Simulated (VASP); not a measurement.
Level of theory: PBE GGA with D3 dispersion (zero damping), VASP's PBE PAW potentials (set 64) (plane waves; VASP).

Input for VASP

File KPOINTS:
```
Automatic mesh
0
Gamma
9 9 9
0 0 0
```

**INCAR**
```
SYSTEM = Mg2Sn
PREC = Accurate
ENCUT = 520
EDIFF = 1E-7
NELM = 100
ALGO = Normal
LREAL = .FALSE.
LASPH = .TRUE.
ISMEAR = -5
GGA = PE
IVDW = 11
LMAXMIX = 4
LWAVE = .FALSE.
LCHARG = .TRUE.
LORBIT = 11
NEDOS = 601
ISIF = 2
LEFG = .TRUE.
```

File POSCAR:
```
Mg2Sn
4.7656230
  0.0000000000   0.7071067241   0.7071067241
  0.7071067241   0.0000000000   0.7071067241
  0.7071067241   0.7071067241   0.0000000000
Mg Sn
2 1
Cartesian
  0.3535533620   0.3535533620   0.3535533620
  1.0606600861   1.0606600861   1.0606600861
  0.7071067241   0.0000000000   0.7071067241
```

POTCAR, in this order: Mg Sn_d (PBE.64 set). Program: vasp_std.

Output of the run:

OUTCAR:
```
 ion  position               nearest neighbor table
   1  0.250  0.250  0.250-   3 2.92   3 2.92   3 2.92   3 2.92   2 3.37   2 3.37   2 3.37   2 3.37
                             2 3.37   2 3.37
   2  0.750  0.750  0.750-   3 2.92   3 2.92   3 2.92   3 2.92   1 3.37   1 3.37   1 3.37   1 3.37
                             1 3.37   1 3.37
   3  0.000  0.000  0.000-   2 2.92   2 2.92   2 2.92   1 2.92   2 2.92   1 2.92   1 2.92   1 2.92
  LATTYP: Found a face centered cubic cell.
 ALAT       =     6.7396081352
 Subroutine PRICEL returns:
 Original cell was already a primitive cell.
 Subroutine GETGRP returns: Found 48 space group operations
The static configuration has the point symmetry O_h .
The dynamic configuration has the point symmetry O_h .
 Subroutine INISYM returns: Found 48 space group operations
 Subroutine IBZKPT returns following result:
 Found     35 irreducible k-points:

 Following reciprocal coordinates:
            Coordinates               Weight
  0.000000  0.000000  0.000000      1.000000
  0.111111  0.000000  0.000000      8.000000
  0.222222  0.000000  0.000000      8.000000
  0.333333  0.000000  0.000000      8.000000
  0.444444  0.000000  0.000000      8.000000
  0.111111  0.111111  0.000000      6.000000
  0.222222  0.111111  0.000000     24.000000
  0.333333  0.111111  0.000000     24.000000
  0.444444  0.111111  0.000000     24.000000
 -0.444444  0.111111  0.000000     24.000000
 -0.333333  0.111111  0.000000     24.000000
 -0.222222  0.111111  0.000000     24.000000
 -0.111111  0.111111  0.000000     12.000000
  0.222222  0.222222  0.000000      6.000000
  0.333333  0.222222  0.000000     24.000000
  0.444444  0.222222  0.000000     24.000000
 -0.444444  0.222222  0.000000     24.000000
 -0.333333  0.222222  0.000000     24.000000
 -0.222222  0.222222  0.000000     12.000000
  0.333333  0.333333  0.000000      6.000000
  0.444444  0.333333  0.000000     24.000000
...
```

File OSZICAR:
```
       N       E                     dE             d eps       ncg     rms          rms(c)
DAV:   1     0.899692192564E+02    0.89969E+02   -0.84884E+03   910   0.143E+03
DAV:   2    -0.673704370695E+00   -0.90643E+02   -0.89207E+02   915   0.312E+02
DAV:   3    -0.753336664281E+01   -0.68597E+01   -0.68176E+01  1198   0.829E+01
DAV:   4    -0.770711175518E+01   -0.17375E+00   -0.17369E+00  1054   0.143E+01
DAV:   5    -0.771418730344E+01   -0.70755E-02   -0.70754E-02  1301   0.272E+00    0.326E+00
DAV:   6    -0.748305650684E+01    0.23113E+00   -0.25921E-01  1075   0.226E+00    0.184E+00
DAV:   7    -0.741997996234E+01    0.63077E-01   -0.21770E-01  1105   0.316E+00    0.467E-01
DAV:   8    -0.742126452977E+01   -0.12846E-02   -0.14070E-02  1055   0.162E+00    0.166E-01
DAV:   9    -0.742151132899E+01   -0.24680E-03   -0.86735E-04  1095   0.431E-01    0.280E-02
DAV:  10    -0.742150225209E+01    0.90769E-05   -0.63151E-05  1062   0.601E-02    0.106E-02
DAV:  11    -0.742150967477E+01   -0.74227E-05   -0.19243E-05  1023   0.346E-02    0.419E-03
DAV:  12    -0.742151073910E+01   -0.10643E-05   -0.10829E-06  1195   0.161E-02    0.125E-03
DAV:  13    -0.742151071776E+01    0.21332E-07   -0.23121E-07   892   0.761E-03
   1 F= -.80844496E+01 E0= -.80844496E+01  d E =0.000000E+00
```

OUTCAR:
```
------------------------ aborting loop because EDIFF is reached ----------------------------------------
 Edisp (eV)   -0.66294
  FORCE on cell =-STRESS in cart. coord.  units (eV):
  Direction    XX          YY          ZZ          XY          YZ          ZX
  --------------------------------------------------------------------------------------
  Total      -0.03551    -0.03551    -0.03551     0.00000    -0.00000     0.00000
  in kB      -0.74346    -0.74346    -0.74346     0.00000    -0.00000     0.00000
  external pressure =       -0.74 kB  Pullay stress =        0.00 kB
  volume of cell :       76.53
      direct lattice vectors                 reciprocal lattice vectors
     0.000000000  3.369804068  3.369804068    -0.148376579  0.148376579  0.148376579
     3.369804068  0.000000000  3.369804068     0.148376579 -0.148376579  0.148376579
     3.369804068  3.369804068  0.000000000     0.148376579  0.148376579 -0.148376579
  FREE ENERGIE OF THE ION-ELECTRON SYSTEM (eV)
  ---------------------------------------------------
  free  energy   TOTEN  =        -8.0844495888 eV

  energy  without entropy=       -8.0844495888  energy(sigma->0) =       -8.08444959

 total charge

# of ion       s       p       d       tot
------------------------------------------
    1        0.182   0.128   0.019   0.330
    2        0.182   0.128   0.019   0.330
    3        1.130   1.443   9.922  12.496
--------------------------------------------------
tot          1.495   1.700   9.960  13.155

 Electric field gradients after diagonalization (V/A^2)
 (convention: |V_zz| > |V_xx| > |V_yy|)
----------------------------------------------------------------------
 ion       V_xx      V_yy      V_zz     asymmetry (V_yy - V_xx)/ V_zz
----------------------------------------------------------------------
   1      -0.000    -0.000     0.000       0.000
   2      -0.000    -0.000     0.000       0.000
   3      -0.002    -0.002     0.004       0.000
```
(Selected blocks of OUTCAR.)

For a metal the tetrahedron method with Blöchl corrections gives inexact stress and forces.

The compound is Mg2Sn in the antifluorite structure. It was relaxed first.
